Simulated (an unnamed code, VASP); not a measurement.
# SiGe: VASP beside the unnamed code, part 2 of 2

One calculation is typed for both programs; each brings its own data sets and cutoff. How far apart do they land? The cell is generated by rule, not measured, and may not be a known phase. The cell is taken from a series of runs on this material, whose earlier steps may have relaxed or scaled it; both programs get it as it stands.

VASP 6.6.1 and the unnamed code.

So far. Step 5 (unnamed code: single point, LDA): The run ends at a pressure of 0.17 GPa, with forces up to 0.17 eV/Å.

**6. VASP: single point, LDA**

Level of this step: LDA; plane waves and PAW (Ge_d, Si); invented cell (VASP).

The same cell, functional (in two slightly different forms), mesh and smearing now go to VASP, with its own data sets and cutoff.

Input file INCAR:

```
SYSTEM = SiGe
PREC = Accurate
ENCUT = 500
EDIFF = 1E-06
NELM = 120
ISMEAR = 1
SIGMA = 0.15
LREAL = .FALSE.
ALGO = Normal
GGA = PW92
NBANDS = 44
LORBIT = 11
LWAVE = .FALSE.
LCHARG = .FALSE.
ISIF = 2
LASPH = .TRUE.
GGA_COMPAT = .FALSE.
KPAR = 2
```

Input file POSCAR:

```
SiGe
1.0
   -3.1839675854      0.0000000000      3.1839675854
   -3.1839675854      3.1839675854      0.0000000000
   -6.3679351708     -3.1839675854     -3.1839675854
Ge Si
4 4
Direct
    0.2530689295      0.2530689295      0.2407932117
    0.9969310705      0.9969310705      0.0092067885
    0.7469310705      0.7469310705      0.7592067885
    0.5030689295      0.5030689295      0.4907932117
    0.8686534343      0.8686534343      0.3940396972
    0.6250000000      0.6250000000      0.1250000001
    0.3813465657      0.3813465657      0.8559603030
    0.1250000000      0.1250000000      0.6250000001
```

Input file KPOINTS:

```
Automatic mesh
0
Gamma
9 9 8
0 0 0
```

The projector-augmented-wave data sets are Ge_d and Si (LDA family, release 64).

Command:

```sh
mpirun -np 2 vasp_std
```

Numbers of over 12 decimals in the logs are rounded to 6 here.

The program printed:

```text
[banner, memory and clock lines left out]
running    2 mpi-ranks, on    1 nodes
[...]
[... a notice as in an earlier step ...]

 LDA part: xc-table for (Slater(with rela. corr.)+PW92), standard interpolation
|                                                                             |
|           W    W    AA    RRRRR   N    N  II  N    N   GGGG   !!!           |
|           W    W   A  A   R    R  NN   N  II  NN   N  G    G  !!!           |
|           W    W  A    A  R    R  N N  N  II  N N  N  G       !!!           |
|           W WW W  AAAAAA  RRRRR   N  N N  II  N  N N  G  GGG   !            |
|           WW  WW  A    A  R   R   N   NN  II  N   NN  G    G                |
|           W    W  A    A  R    R  N    N  II  N    N   GGGG   !!!           |
|                                                                             |
|     Your reciprocal lattice and k-lattice belong to different lattice       |
|     classes:                                                                |
|                                                                             |
|        The reciprocal lattice is rhombohedral (trigonal),                   |
|        whereas your k-lattice is base-centered monoclinic.                  |
|                                                                             |
|     Results are often still useful ...                                      |
|                                                                             |

 POSCAR, INCAR and KPOINTS ok, starting setup
[...]
entering main loop
       N       E                     dE             d eps       ncg     rms          rms(c)
DAV:   1     0.704563664092E+03    0.70456E+03   -0.32220E+04 19336   0.375E+03
DAV:   2     0.900816458819E+02   -0.61448E+03   -0.59837E+03 16280   0.909E+02
DAV:   3    -0.322847103684E+02   -0.12237E+03   -0.11914E+03 17900   0.215E+02
DAV:   4    -0.410681379783E+02   -0.87834E+01   -0.85060E+01 20076   0.604E+01
[...]
DAV:  11    -0.411306991656E+02    0.34204E-05   -0.57268E-05 20716   0.655E-02    0.858E-03
DAV:  12    -0.411306981572E+02    0.10084E-05   -0.72207E-06 15704   0.283E-02    0.462E-03
DAV:  13    -0.411306982226E+02   -0.65416E-07   -0.10214E-06 10252   0.913E-03
   1 F= -.41130698E+02 E0= -.41131337E+02  d E =0.191761E-02
```

OUTCAR, selected parts (step 6):

```text
  Total        0.1579307      0.1579307      0.1579307     -0.5062438     -0.5062438     -0.5062438
  in kB        1.9597979      1.9597979      1.9597979     -6.2820935     -6.2820935     -6.2820935
  external PRESSURE =       1.9597979 kB  Pullay stress =       0.0000000 kB

 POSITION                                       TOTAL-FORCE (eV/Angst)
 -----------------------------------------------------------------------------------
     -3.14488      0.03909      0.03909         0.099294      0.099294      0.099294
     -6.40702      3.14488      3.14488        -0.099294     -0.099294     -0.099294
     -9.59099     -0.03909     -0.03909        -0.061564     -0.061564     -0.061564
     -6.32885      0.03909      0.03909         0.061564      0.061564      0.061564
     -8.04075      1.51115      1.51115        -0.078684     -0.078684     -0.078684
     -4.77595      1.59198      1.59198        -0.000000      0.000000      0.000000
     -7.87909     -1.51115     -1.51115         0.078684      0.078684      0.078684
     -4.77595     -1.59198     -1.59198        -0.000000     -0.000000      0.000000
 -----------------------------------------------------------------------------------
    total drift:                                0.000001     -0.000000     -0.000000

  FREE ENERGIE OF THE ION-ELECTRON SYSTEM (eV)
  ---------------------------------------------------
  free  energy   TOTEN  =       -41.1306982226 eV

  energy  without entropy=      -41.1326158296  energy(sigma->0) =      -41.13133742

[... 3 further parts left out ...]
[key lines of the parts left out:]
E-fermi :   8.3820
```

The run ends at a pressure of 0.20 GPa, with forces up to 0.17 eV/Å.

**7. Differences**

Both answers:

```
      quantity  unnamed  VASP  difference
pressure (GPa)    0.17  0.20       -0.03
```

Forces (eV/Å; atoms numbered as in POSCAR):

```
atom         unnamed x, y, z            VASP x, y, z
 Ge1     0.098, 0.099, 0.099     0.099, 0.099, 0.099
 Ge2  -0.098, -0.099, -0.099  -0.099, -0.099, -0.099
 Ge3  -0.062, -0.061, -0.061  -0.062, -0.062, -0.062
 Ge4     0.062, 0.061, 0.061     0.062, 0.062, 0.062
 Si5  -0.076, -0.078, -0.078  -0.079, -0.079, -0.079
 Si6     0.000, 0.000, 0.000     0.000, 0.000, 0.000
 Si7     0.076, 0.078, 0.078     0.079, 0.079, 0.079
 Si8     0.000, 0.000, 0.000     0.000, 0.000, 0.000
```

The forces differ by 0.9 meV/Å r.m.s., which is 1.3 % of the r.m.s. force of 0.07 eV/Å (both taken over all components).

**8. VASP: single point, LDA**

With cell and atoms fixed, the geometry can't cause a difference; cores, projectors, grids and the points listed under the comparison can.

INCAR is that of step 6.

Input file POSCAR:

```
SiGe
1.0
   -3.1839675854      0.0000000000      3.1839675854
   -3.1839675854      3.1839675854      0.0000000000
   -6.3679351708     -3.1839675854     -3.1839675854
Ge Si
4 4
Direct
    0.2548226034      0.2548226034      0.2355321896
    0.9951773966      0.9951773966      0.0144678102
    0.7451773966      0.7451773966      0.7644678102
    0.5048226034      0.5048226034      0.4855321896
    0.8650268254      0.8650268254      0.4049195238
    0.6250000000      0.6250000000      0.1249999999
    0.3849731746      0.3849731746      0.8450804760
    0.1250000000      0.1250000000      0.6249999999
```

KPOINTS is that of step 6.

Command:

```sh
mpirun -np 2 vasp_std
```

The program printed:

```text
[banner, memory and clock lines left out]
running    2 mpi-ranks, on    1 nodes
[...]
[... a notice as in an earlier step ...]

 LDA part: xc-table for (Slater(with rela. corr.)+PW92), standard interpolation
 [... a notice as in an earlier step ...]

 POSCAR, INCAR and KPOINTS ok, starting setup
[...]
entering main loop
       N       E                     dE             d eps       ncg     rms          rms(c)
DAV:   1     0.707519478503E+03    0.70752E+03   -0.32099E+04 19320   0.376E+03
DAV:   2     0.903940277088E+02   -0.61713E+03   -0.60076E+03 16280   0.909E+02
DAV:   3    -0.325029118640E+02   -0.12290E+03   -0.11970E+03 17952   0.215E+02
DAV:   4    -0.411460943567E+02   -0.86432E+01   -0.83993E+01 19912   0.609E+01
[...]
DAV:  11    -0.411795677379E+02    0.91632E-05   -0.89819E-05 20088   0.711E-02    0.112E-02
DAV:  12    -0.411795670706E+02    0.66738E-06   -0.11058E-05 19380   0.318E-02    0.742E-03
DAV:  13    -0.411795671027E+02   -0.32167E-07   -0.13317E-06 10520   0.132E-02
   1 F= -.41179567E+02 E0= -.41179669E+02  d E =0.304652E-03
```

From OUTCAR (step 8):

```text
  Total        0.2473288      0.2473288      0.2473288     -0.4854912     -0.4854912     -0.4854912
  in kB        3.0691589      3.0691589      3.0691589     -6.0245697     -6.0245697     -6.0245697
  external PRESSURE =       3.0691589 kB  Pullay stress =       0.0000000 kB

 POSITION                                       TOTAL-FORCE (eV/Angst)
 -----------------------------------------------------------------------------------
     -3.12255      0.06142      0.06142         0.149213      0.149213      0.149213
     -6.42936      3.12255      3.12255        -0.149213     -0.149213     -0.149213
     -9.61332     -0.06142     -0.06142        -0.068694     -0.068694     -0.068694
     -6.30652      0.06142      0.06142         0.068694      0.068694      0.068694
     -8.08694      1.46497      1.46497        -0.083993     -0.083993     -0.083993
     -4.77595      1.59198      1.59198         0.000000      0.000000     -0.000000
     -7.83290     -1.46497     -1.46497         0.083993      0.083993      0.083993
     -4.77595     -1.59198     -1.59198         0.000000      0.000000     -0.000000
 -----------------------------------------------------------------------------------
    total drift:                               -0.000001      0.000000      0.000000

  FREE ENERGIE OF THE ION-ELECTRON SYSTEM (eV)
  ---------------------------------------------------
  free  energy   TOTEN  =       -41.1795671027 eV

  energy  without entropy=      -41.1798717547  energy(sigma->0) =      -41.17966865

[... 2 parts as in an earlier step ...]

[... 1 further part left out ...]
[key lines of the parts left out:]
E-fermi :   8.3692
```

The run ends at a pressure of 0.31 GPa, with forces up to 0.26 eV/Å.

**9. The unnamed code: single point, LDA**

The same cell, functional (in two slightly different forms), mesh and smearing now go to the unnamed code, which takes its cutoff from its data sets.

The cell is taken from a series of runs on this material, whose earlier steps may have relaxed or scaled it; both programs get it as it stands.

Input file input.yaml:

```yaml
crystal:
  lattice:
    - [-3.1839675854, 0.0, 3.1839675854]
    - [-3.1839675854, 3.1839675854, 0.0]
    - [-6.3679351708, -3.1839675854, -3.1839675854]
  atoms:
    - { symbol: Ge, position: [0.2548226034, 0.2548226034, 0.2355321897] }
    - { symbol: Ge, position: [-0.0048226034, -0.0048226034, 0.0144678103] }
    - { symbol: Ge, position: [0.7451773966, 0.7451773966, 0.7644678103] }
    - { symbol: Ge, position: [0.5048226034, 0.5048226034, 0.4855321897] }
    - { symbol: Si, position: [0.8650268254, 0.8650268254, 0.4049195239] }
    - { symbol: Si, position: [0.625, 0.625, 0.125] }
    - { symbol: Si, position: [0.3849731746, 0.3849731746, 0.8450804761] }
    - { symbol: Si, position: [0.125, 0.125, 0.625] }
kpoints:
  mp_grid: { grid: [9, 9, 8] }
hamiltonian:
  xc: lda
scf:
  occupations: { method: methfessel_paxton, width: 0.15 }
output:
  forces: true
  stress: true
  eigenvalues: true
```

Command:

```sh
dft run input.yaml --threads 4 --pin off --max-ram 7168MiB --backend cpu --events-out ev --progress --plain --runs-dir out
```

The program printed:

```text
[...]
Crystal: 8 atoms, lattice volume = 129.112 Å³
Basis set: ecut = 420 eV, 2503 PW (Γ)
Bands: 44, of which v1, the nominal top of the filled ones, is band 36 counted from 1 (35 counted from 0)
Symmetry: 4 space group operations
k-points: 185 of 648
[...]
k-point 0: bands = [... 32 lower, 8.5826, 8.5827, 8.8925, 8.8932, 8.9712, 10.3602, 10.5533, 10.5738, ... 4 higher]
  k-point 1: bands = [... 32 lower, 8.3362, 8.3364, 9.2340, 9.2344, 9.6151, 9.8781, 10.4209, 10.4217, ... 4 higher]
  k-point 2: bands = [... 32 lower, 8.3209, 8.3498, 8.8839, 9.7614, 9.7617, 10.0475, 10.0482, 11.0836, ... 4 higher]
  k-point 184: bands = [... 32 lower, 8.9103, 9.1750, 11.7032, 12.0856, 12.2086, 12.3926, 12.4871, 12.5833, ... 4 higher]
[key lines of the parts left out:]
SCF converged after 7 iterations
Free energy (F): -19294.079473 eV
Fermi energy:    11.023214 eV
P = ⅓ Tr σ = 0.2672 GPa (2.672 kbar)
```

Wall time 15 s (4 threads of Arm Neoverse V2, shared host).

The run ends at a pressure of 0.27 GPa, with forces up to 0.26 eV/Å.

**10. Differences**

Compared:

```
      quantity  unnamed  VASP  difference
pressure (GPa)    0.27  0.31       -0.04
```

Forces (eV/Å; atoms numbered as in POSCAR):

```
atom         unnamed x, y, z            VASP x, y, z
 Ge1     0.147, 0.148, 0.148     0.149, 0.149, 0.149
 Ge2  -0.147, -0.148, -0.148  -0.149, -0.149, -0.149
 Ge3  -0.069, -0.067, -0.067  -0.069, -0.069, -0.069
 Ge4     0.069, 0.067, 0.067     0.069, 0.069, 0.069
 Si5  -0.083, -0.082, -0.082  -0.084, -0.084, -0.084
 Si6     0.000, 0.000, 0.000     0.000, 0.000, 0.000
 Si7     0.083, 0.082, 0.082     0.084, 0.084, 0.084
 Si8     0.000, 0.000, 0.000     0.000, 0.000, 0.000
```

The forces differ by 1.5 meV/Å r.m.s., which is 1.6 % of the r.m.s. force of 0.09 eV/Å (both taken over all components).

**11. Results**

| Property | Result |
| --- | --- |
| r.m.s. force difference (single point, LDA) | 0.11 % of the r.m.s. force |
| r.m.s. force difference (single point, LDA) | 0.95 meV/Å |
| r.m.s. force difference (single point, LDA) | 1.5 meV/Å |

What this shows: The r.m.s. force difference is 1.5 meV/Å (single point, LDA), within the 12 meV/Å picked in this series as the mark of a large difference. 4 further runs on this material are not shown. How closely two codes agree says nothing of how well the functional describes the real material.

[Lines on the potential files, build, host, timing and source positions are cut from VASP's logs without a mark.]

[Logs are printed without paths, hosts, clocks, repeated set-up lines and the standing remarks that a program may print on its own settings, such as how far it seeks lower states.]

[Hosts, paths, dates, database ids (printed as entryN), source tags and the programs' standing remarks are cut or masked in the printed files.]
